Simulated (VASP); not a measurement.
TlCl (CsCl type), at 1.04 of the tabulated volume:

```yaml
crystal:
  lattice:
    - [3.89053, 0.00000, 0.00000]
    - [0.00000, 3.89053, 0.00000]
    - [0.00000, 0.00000, 3.89053]
  atoms:
    - { symbol: Tl, position: [0.00000, 0.00000, 0.00000] }
    - { symbol: Cl, position: [0.50000, 0.50000, 0.50000] }
```

The lowest empty band near R, direction [100], from PBE with spin-orbit coupling in VASP (PAW); its two spin partners are averaged. The gap over the points computed is 1.89 eV, and the next band on that side lies 1.17 eV away at the edge.

Numerical set-up: 400 eV cut-off, 8×8×8 Γ-centred mesh, Gaussian smearing of 0.050 eV, potentials Tl_d Cl.

```
distance from the edge in k (1/Å)  distance in energy (meV)
---------------------------------  ------------------------
0.018                                                   3.6
0.025                                                   6.9
0.035                                                  13.4
0.050                                                  27.2
0.070                                                  53.0
```

Problem. Fit E(1 + αE) = ħ²k²/2m* (ħ²/2m0 = 3.810 eV Å²) and predict the row at 0.095 1/Å.

Solution. The rows don't resolve α, so a parabola serves: the electron mass is m* = 0.352 m0, and so 97.8 meV. The run gave 96.4 meV, -1.4 meV from the fit.

Left out are points under 3 meV from the edge, since the levels carry 0.1 meV, and points farther than half the way to the next band.

The compound is TlCl in the CsCl type structure. The cell was not relaxed at this level.
